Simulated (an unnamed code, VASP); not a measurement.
# PbS: VASP beside the unnamed code, part 2 of 2

One calculation is typed for both programs; each brings its own data sets. How far apart do they land? The cell is taken from a series of runs on this material, whose earlier steps may have relaxed, scaled, displaced or heated it; both programs get it as it stands.

VASP 6.6.1 and the unnamed code.

So far. Step 2 (VASP: single point, HSE06): The run ends at a pressure of -0.43 GPa.

### 3. The unnamed code: single point, HSE06

Level of this step: the unnamed code beside VASP: Kohn-Sham DFT, plane waves, HSE06 (unnamed code).

The unnamed code runs on its PAW soft_1 files.

The same cell, functional, mesh and smearing now go to the unnamed code.

Contents of input.yaml:

```yaml
crystal:
  lattice:
    - [0.0, 2.9902541117, 2.9902541117]
    - [2.9902541117, 0.0, 2.9902541117]
    - [2.9902541117, 2.9902541117, 0.0]
  atoms:
    - { symbol: Pb, position: [0.0, 0.0, 0.0] }
    - { symbol: S, position: [0.5, 0.5, 0.5] }
kpoints:
  mp_grid: { grid: [6, 6, 6] }
scf:
  occupations: { method: fermi_dirac, width: 0.02 }
hamiltonian:
  xc: hse06
  pseudopotentials: { kind: paw, paw: { folder: soft_1 } }
basis:
  ecutwfc: 600
output:
  forces: true
  stress: true
```

Command:

```
$ dft run input.yaml --threads 8 --pin off --max-ram 18432MiB --backend cpu --events-out ev --progress --plain --runs-dir out
```

Numbers of over 12 decimals in the logs are rounded to 6 here.

What it wrote:

```text
Warning: output.stress: scf.convergence.dr2_threshold = 1e-7 eV (the SCF's general default) is looser than the 2e-10 eV advised for a printed stress (1e-10 eV for each atom of the cell: 2). What an SCF threshold leaves in a stress goes as its square root, and in the free energy as the threshold itself, and one threshold admits the most on a small cell: [figures from the program's tests cut] Set scf.convergence.dr2_threshold to 2e-10 eV or tighter. The threshold is an SCF's pass mark: one that does not reach it within its budget of iterations ends unconverged, or closes short of it on a stop that the run arms, and scf.convergence.dr2_threshold's page says what that costs each kind of run
Warning: output.stress: scf.exx.energy_threshold = 1e-6 eV is looser than the 2e-8 eV advised for a stress under a hybrid functional (1e-8 eV for each atom of the cell: 2). Every SCF of the exchange loop can meet its threshold on dr2 while the loop round them stops early: no threshold on dr2 bounds what that leaves in the stress. Set scf.exx.energy_threshold to 2e-8 eV or tighter. The threshold is the loop's pass mark: a loop that does not reach it within its budget of cycles ends unconverged, and scf.exx.energy_threshold's page has the law
Engine: dft, aarch64-unknown-linux-gnu
Pseudopotentials: kind: paw
Pseudopotential: Pb, paw, valence charge 14, recommended cutoff 420 eV (normal), soft_1/Pb.paw
Pseudopotential: S, paw, valence charge 6, recommended cutoff 420 eV (normal), soft_1/S.paw
Functional definition: HSE06
  parameter a = 0.25
  parameter omega = 0.11/bohr
  exchange = pbe_x - a*pbe_x_sr(omega) + a*exact_x_sr(omega)
  correlation = pbe_c
Crystal: 2 atoms, lattice volume = 53.475 Å³
Basis set: ecut = 600 eV, 1807 PW (Γ), exchange–correlation on 72×72×72 points (8 copies of the dense FFT grid, shifted against one another)
Bands: 14, of which v1, the nominal top of the filled ones, is band 10 counted from 1 (9 counted from 0)
Symmetry: 48 space group operations
Space group: Fm-3m (ITA 225), of the structure as read, at distance tolerance 3.8e-5 Å
k-points: 16 of 216
Non-local potential: Pb, projectors of the file, l = 0: 2, l = 1: 2, l = 2: 2, l = 3: 1
Non-local potential: S, projectors of the file, l = 0: 2, l = 1: 2, l = 2: 1
PAW form: soft (Blöchl's): semilocal exchange-correlation on the pseudo side does not see the compensation charge
PAW frozen core: Pb, regenerated for the run's functional, and the local potential with it (the file was generated under x = pbe(κ = 0.804, μ = 0.219515), c = pbe(β = 0.066725))
PAW frozen core: S, regenerated for the run's functional, and the local potential with it (the file was generated under x = pbe(κ = 0.804, μ = 0.219515), c = pbe(β = 0.066725))
PAW one-centre angular grid: Pb, 590 points (default); XC on 64 Gauss nodes
PAW one-centre angular grid: S, 110 points (default); XC on 64 Gauss nodes
Initial density: superposition of atomic densities (chi_scale 0.1, normalization cell, long waves kept (reshape's long-wave potential 0.00 eV rms))
Initial wavefunctions: pseudopotential atomic-orbital guess
Functional: x = pbe(κ = 0.804, μ = 0.219515), c = pbe(β = 0.066725), warm-up for x = pbe(κ = 0.804, μ = 0.219515) + 0.25 (exact − pbe) at short range (hse, ω = 0.207870 Å⁻¹), c = pbe(β = 0.066725); HSE06 as pw.x's `hse` composes it (authors' and Libxc's form: `xc: wpbeh`)
SCF iter   1: F=—  HF=-12812.260910 eV  |F-HF|=—  |Δ(HF+E_count)|=         —  Δρ=3.07e-2  dr2=1.14e0  ethr=1.00e-1  ⟨swp⟩=6.4  Hψ=670  notcnv=0
preconditioner: auto → none  [insulator: Δε(μ)=0.855 eV  Ē_g=15.280 eV  σ=0.020 eV  W_gap=1.00  n_scr=14 (ndim 8)  ℏωp=22.7 eV  f_vac=0.000  D(μ)=0.00/eV (n_scr^D=0)]
SCF iter   2: F=—  HF=-12812.029693 eV  |F-HF|=—  |Δ(HF+E_count)|=   2.31e-1  Δρ=1.36e-2  dr2=1.97e-1  ethr=5.71e-3  ⟨swp⟩=3.3  Hψ=502  notcnv=0  defer=1
iter 3 solved again at ethr=8.22e-6 eV; its pass at ethr=9.86e-4 eV (dr2=1.64e-3 eV) is discarded
SCF iter   3: F=—  HF=-12811.991563 eV  |F-HF|=—  |Δ(HF+E_count)|=   3.81e-2  Δρ=2.18e-3  dr2=1.63e-3  ethr=8.22e-6  ⟨swp⟩=4.4  Hψ=1209  notcnv=0  defer=5
SCF iter   4: F=—  HF=-12811.991704 eV  |F-HF|=—  |Δ(HF+E_count)|=   1.41e-4  Δρ=6.68e-4  dr2=2.20e-4  ethr=8.16e-6  ⟨swp⟩=3.2  Hψ=588  notcnv=0  defer=3
SCF iter   5: F=-12811.991643 eV  HF=-12811.991640 eV  |F-HF|=2.93e-6  |Δ(HF+E_count)|=   6.43e-5  Δρ=9.52e-5  dr2=3.14e-6  ethr=1.10e-6  ⟨swp⟩=3.3  Hψ=540  notcnv=0  defer=2
SCF 1 stopped early in 5 iterations: F = -12811.991643 eV  dr2 = 3.14e-6
  greatest PAW one-centre occupation: 0.981 electrons in one spin orbital (limit 2), on the Pb atom at site 0 (counted from 0), in its partial waves of l = 2
Initial density: handed on by an earlier stage of this run
Initial wavefunctions: those handed on with the density
Functional: x = pbe(κ = 0.804, μ = 0.219515) + 0.25 (exact − pbe) at short range (hse, ω = 0.207870 Å⁻¹), c = pbe(β = 0.066725); HSE06 as pw.x's `hse` composes it (authors' and Libxc's form: `xc: wpbeh`)
Exchange kernel: α = 0.2500, screened, ω = 0.2079 Å⁻¹, Wigner–Seitz truncation, v(0) = 1046.8054 eV·Å³, q-mesh 6×6×6, nearest image of the exchange supercell L = 25.37 Å, pair-density grid 20×20×20, without the augmentation charges, whose exchange is taken in its separable form by FFT convolution over the k-point mesh (sized by the pseudopotential files, 30×30×30 at the most), smooth part of the exact exchange by density-matrix convolution
Frozen-core exchange: fock
SCF iter   1: F=—  HF=-12815.970062 eV  |F-HF|=—  |Δ(HF+E_count)|=         —  Δρ=5.56e-3  dr2=1.43e-2  ethr=1.57e-7  ⟨swp⟩=8.9  Hψ=1315  notcnv=0
preconditioner: auto → none  [insulator: Δε(μ)=0.889 eV  Ē_g=17.293 eV  σ=0.020 eV  W_gap=1.00  n_scr=14 (ndim 8)  ℏωp=22.7 eV  f_vac=0.001  D(μ)=0.00/eV (n_scr^D=0)]
SCF iter   2: F=—  HF=-12815.964800 eV  |F-HF|=—  |Δ(HF+E_count)|=   5.26e-3  Δρ=1.37e-3  dr2=1.44e-3  ethr=1.57e-7  ⟨swp⟩=4.5  Hψ=825  notcnv=0
SCF iter   3: F=—  HF=-12815.969495 eV  |F-HF|=—  |Δ(HF+E_count)|=   4.69e-3  Δρ=9.20e-4  dr2=3.93e-4  ethr=1.57e-7  ⟨swp⟩=4.8  Hψ=812  notcnv=0
SCF iter   4: F=—  HF=-12815.969377 eV  |F-HF|=—  |Δ(HF+E_count)|=   1.18e-4  Δρ=1.59e-4  dr2=1.53e-5  ethr=1.57e-7  ⟨swp⟩=3.9  Hψ=584  notcnv=0
SCF iter   5: F=-12815.969422 eV  HF=-12815.969423 eV  |F-HF|=1.32e-6  |Δ(HF+E_count)|=   4.62e-5  Δρ=6.54e-5  dr2=2.08e-6  ethr=5.51e-8  ⟨swp⟩=3.9  Hψ=556  notcnv=0
SCF 2 stopped early in 5 iterations: F = -12815.969422 eV  dr2 = 2.08e-6
  greatest PAW one-centre occupation: 0.982 electrons in one spin orbital (limit 2), on the Pb atom at site 0 (counted from 0), in its partial waves of l = 2
hybrid outer 1: dexx = +5.163e-3 eV, tail = 1.39e-5 eV
Exchange kernel: α = 0.2500, screened, ω = 0.2079 Å⁻¹, Wigner–Seitz truncation, v(0) = 1046.8054 eV·Å³, q-mesh 6×6×6, nearest image of the exchange supercell L = 25.37 Å, pair-density grid 20×20×20, without the augmentation charges, whose exchange is taken in its separable form by FFT convolution over the k-point mesh (sized by the pseudopotential files, 30×30×30 at the most), smooth part of the exact exchange by density-matrix convolution
Frozen-core exchange: fock
SCF iter   1: F=—  HF=-12815.969286 eV  |F-HF|=—  |Δ(HF+E_count)|=         —  Δρ=4.40e-5  dr2=9.44e-7  ethr=3.48e-7  ⟨swp⟩=4.3  Hψ=551  notcnv=0
preconditioner: auto → none  [insulator: Δε(μ)=0.898 eV  Ē_g=17.270 eV  σ=0.020 eV  W_gap=1.00  n_scr=14 (ndim 8)  ℏωp=22.7 eV  f_vac=0.001  D(μ)=0.00/eV (n_scr^D=0)]
SCF iter   2: F=—  HF=-12815.969286 eV  |F-HF|=—  |Δ(HF+E_count)|=   1.31e-7  Δρ=1.32e-5  dr2=5.23e-8  ethr=3.93e-9  ⟨swp⟩=3.9  Hψ=578  notcnv=0
SCF iter   3: F=—  HF=-12815.969286 eV  |F-HF|=—  |Δ(HF+E_count)|=   2.15e-7  Δρ=5.07e-6  dr2=1.34e-8  ethr=1.35e-10  ⟨swp⟩=4.2  Hψ=659  notcnv=0  defer=1
SCF iter   4: F=-12815.969286 eV  HF=-12815.969286 eV  |F-HF|=5.09e-11  |Δ(HF+E_count)|=   2.77e-9  Δρ=5.24e-7  dr2=3.23e-10  ethr=5.98e-11  ⟨swp⟩=3.0  Hψ=510  notcnv=0
SCF 3 converged in 4 iterations: F = -12815.969286 eV  dr2 = 3.23e-10
  Residual-converged pass: ⟨swp⟩=3.8  Hψ=487  notcnv=0  max |occ|·‖R‖ = 2.3e-6 eV (tolerance 2.4e-6 eV)  dr2=2.70e-10  dr2_onsite=6.29e-12  max |Δocc| = 4.1e-18
hybrid outer 2: dexx = +1.654e-7 eV, tail = 3.35e-9 eV, Δε = 1.91e-3 eV (about 4.03e-5 eV left of the loop's levels)
hybrid SCF converged: 2 outer / 9 inner (+5 warm-up), last move |dexx| = 1.65e-7 eV, tail = 3.35e-9 eV
Stability not checked: this state was not tested for a lower state beside it, because the functional holds exact exchange (a hybrid, or Hartree-Fock), whose exchange loop this test does not read (fock_operator; see scf.lower_state_search)
Free energy (F): -12815.969286 eV
Frozen-core exchange: fock
Harris-Foulkes:  -12815.969286 eV  (|F-HF|=5.09e-11)
Internal energy: -12815.969286 eV  (E = F + TS)
E sigma→0 (E₀):  -12815.969286 eV
Fermi energy:    8.312897 eV
--- Per-component energies (eV) ---
  E_band       = -88.947795
  E_kinetic    = 395.622916
  E_local      = -1206.220650  (includes V_loc(G=0)·N_el)
  E_nonlocal   = 339.498602
  E_hartree    = 454.760682
  E_xc         = -236.250254
  E_vxc        = -177.176214  (∫ρ·V_xc dr)
  E_exx        = -42.492010  (= α·E_x^exact, valence–valence)
  E_paw        = -11020.171010  (= ΣΔE_a)
  E_vpaw       = -265.209720  (= ΣTr[D̂ρ^β])
  E_aug_tail   = -0.000009  (compensation charges beyond the density's cutoff)
  E_ewald      = -1500.954964
  E_core_change = 0.237411  (= ΣΔE_core)
  E_smearing   = -0.000000  (= −TS)
  E_closure    = -0.000001  (closes the sum)
  Σ components = -12815.969286   (vs F -12815.969286, Δ=0.00e0)
--- Forces (eV/Å), atoms counted from 1 ---
  atom   1  Pb    -0.00000000     0.00000000    -0.00000000
  atom   2  S      0.00000000    -0.00000000     0.00000000
  max |Σ_I F_I| component: 4.70e-30 eV/Å
--- Stress (GPa, compression-positive) ---
       -0.344896      -0.000000      -0.000000
        0.000000      -0.344896      -0.000000
       -0.000000       0.000000      -0.344896
  P = ⅓ Tr σ = -0.3449 GPa (-3.449 kbar)
--- Band table (eV; the first three rows and the last of 16) ---
  k-point 0: bands = [... 6 lower, 1.4300, 5.4737, 5.4737, 5.4737, 13.8602, 13.8602]
  k-point 1: bands = [... 6 lower, 0.5892, 5.5501, 5.5501, 6.1165, 11.9400, 12.5869]
  k-point 2: bands = [... 6 lower, -0.8693, 5.7414, 5.7414, 7.1452, 9.8582, 11.0489]
  k-point 15: bands = [... 6 lower, -0.4340, 2.6569, 3.5726, 5.9164, 11.6686, 12.8373]
  guard bands above this table: 2 of the run's 14 bands. The solve was not asked for them (output.publish_guard_bands: true or output.eigenvalues: true publishes all)
```

Together with a second run for the bands (not shown), it took 4.3 min on 8 threads of Arm Neoverse V1, shared host.

Reading the cycles: dr2 is the Hartree energy of the density residual (eV), the measure of convergence; HF is the Harris–Foulkes estimate of the energy, which meets the free energy F at convergence.

The run ends at a pressure of -0.34 GPa.

### 4. Side by side

Known differences besides the potentials themselves: exact exchange at q = 0 is treated differently, which shows on coarse meshes; VASP keeps PBE cores, the unnamed code makes them for the functional; the cutoff is 600 eV in the unnamed code and 400 eV in VASP; VASP takes a coarser grid for exact exchange (PRECFOCK = Fast). Total energies have different zeros and are not compared.

Compared:

```
              quantity  unnamed  VASP  difference
        pressure (GPa)   -0.34  -0.43       +0.09
gap on the k mesh (eV)   0.898  0.894      +0.004
```

A gap on the mesh is an upper bound, since the band edges may lie between its points; neither run holds spin-orbit coupling, which can move the band edges of a compound of Pb.

### 5. What came out

| Item | Value |
| --- | --- |
| difference in gap on the k mesh (single point, HSE06) | 0.0041 eV |

**Reading.** The difference in gap on the k mesh is 0.0041 eV (single point, HSE06), within the 0.08 eV picked in this series as the mark of a large difference. Such differences can come from data sets, numerical settings and the points named under the comparisons, not from the functional's error against experiment.

[Lines on the potential files, build, host, timing and source positions are cut from VASP's logs without a mark.]

[Logs are printed without paths, hosts, clocks, repeated set-up lines and the standing remarks that a program may print on its own settings, such as how far it seeks lower states.]

[Hosts, paths, dates, database ids (printed as entryN), source tags and the programs' standing remarks are cut or masked in the printed files.]

[VASP runs that did not converge can be left out without a line of their own.]
